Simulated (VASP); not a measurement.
OSZICAR of a VASP run on Yb (fcc):

### OSZICAR
```
       N       E                     dE             d eps       ncg     rms          rms(c)
DAV:   1    -0.295406500593E+02   -0.29541E+02   -0.44217E+03  1184   0.855E+02
DAV:   2    -0.335326066173E+02   -0.39920E+01   -0.39642E+01  1424   0.488E+01
DAV:   3    -0.335628086223E+02   -0.30202E-01   -0.29949E-01  1704   0.478E+00
DAV:   4    -0.335628737049E+02   -0.65083E-04   -0.65081E-04  1600   0.177E-01
DAV:   5    -0.335628737746E+02   -0.69761E-07   -0.69706E-07  1592   0.508E-03    0.904E+00
DAV:   6    -0.333354131206E+02    0.22746E+00   -0.37745E-01  1168   0.580E+00    0.519E+00
DAV:   7    -0.335241760415E+02   -0.18876E+00   -0.90788E-02  1152   0.354E+00    0.140E-01
DAV:   8    -0.333678791286E+02    0.15630E+00   -0.50669E-02  1224   0.262E+00    0.136E-01
DAV:   9    -0.334767433197E+02   -0.10886E+00   -0.37288E-02  1216   0.154E+00    0.916E-02
DAV:  10    -0.334764053747E+02    0.33795E-03   -0.14669E-04  1616   0.123E-01    0.986E-02
DAV:  11    -0.334666301816E+02    0.97752E-02   -0.33233E-04  1152   0.197E-01    0.122E-01
DAV:  12    -0.334552386962E+02    0.11391E-01   -0.12178E-03  1200   0.296E-01    0.769E-02
DAV:  13    -0.334508055720E+02    0.44331E-02   -0.14831E-03  1192   0.390E-01    0.125E-01
DAV:  14    -0.334507576815E+02    0.47890E-04   -0.20825E-05  1632   0.471E-02    0.140E-01
DAV:  15    -0.334505381833E+02    0.21950E-03   -0.19481E-04  1208   0.640E-02    0.123E-01
DAV:  16    -0.334505378827E+02    0.30065E-06   -0.11545E-06  1704   0.100E-02    0.125E-01
DAV:  17    -0.334505602717E+02   -0.22389E-04   -0.16440E-05  1168   0.434E-02    0.929E-02
DAV:  18    -0.334505870792E+02   -0.26807E-04   -0.65059E-05  1224   0.692E-02    0.658E-02
DAV:  19    -0.334505840074E+02    0.30718E-05   -0.40674E-06  1528   0.218E-02    0.518E-02
DAV:  20    -0.334505846822E+02   -0.67483E-06   -0.29440E-06  1256   0.189E-02    0.305E-02
DAV:  21    -0.334505828481E+02    0.18341E-05   -0.45650E-07  1520   0.904E-03    0.225E-02
DAV:  22    -0.334505851608E+02   -0.23127E-05   -0.41584E-07  1168   0.763E-03    0.134E-02
DAV:  23    -0.334505821879E+02    0.29729E-05   -0.72987E-07  1168   0.116E-02    0.625E-03
DAV:  24    -0.334505861722E+02   -0.39843E-05   -0.84990E-07  1152   0.892E-03    0.928E-04
DAV:  25    -0.334505841887E+02    0.19836E-05   -0.21885E-07  1168   0.423E-03    0.635E-04
DAV:  26    -0.334505859405E+02   -0.17518E-05   -0.14235E-07  1160   0.315E-03    0.878E-04
DAV:  27    -0.334505833817E+02    0.25588E-05   -0.18368E-07  1152   0.446E-03    0.159E-04
DAV:  28    -0.334505840402E+02   -0.65853E-06   -0.22519E-08   632   0.191E-03    0.372E-04
DAV:  29    -0.334505841574E+02   -0.11719E-06   -0.60272E-09   584   0.102E-03    0.286E-04
DAV:  30    -0.334505841515E+02    0.58509E-08   -0.20665E-09   576   0.500E-04
   1 F= -.33450584E+02 E0= -.33450238E+02  d E =-.103843E-02
```

**Question.** Which electronic solver shows in the log?

**Answer.** It is blocked Davidson (ALGO = Normal, or the opening steps of other solvers). The INCAR had ALGO = Normal.

**Question.** Can the final energy be trusted as converged?

**Answer.** Self-consistency was reached. It stopped with EDIFF = 1E-7, NELM = 100 (r2SCAN meta-GGA, plane waves, VASP's PBE PAW potentials (set 64)). The 4f electrons are frozen in the core of the lanthanide potential, so the filled 4f levels are missing from the bands.

The compound is Yb in the fcc structure. This cell was strained or had an atom moved on purpose.
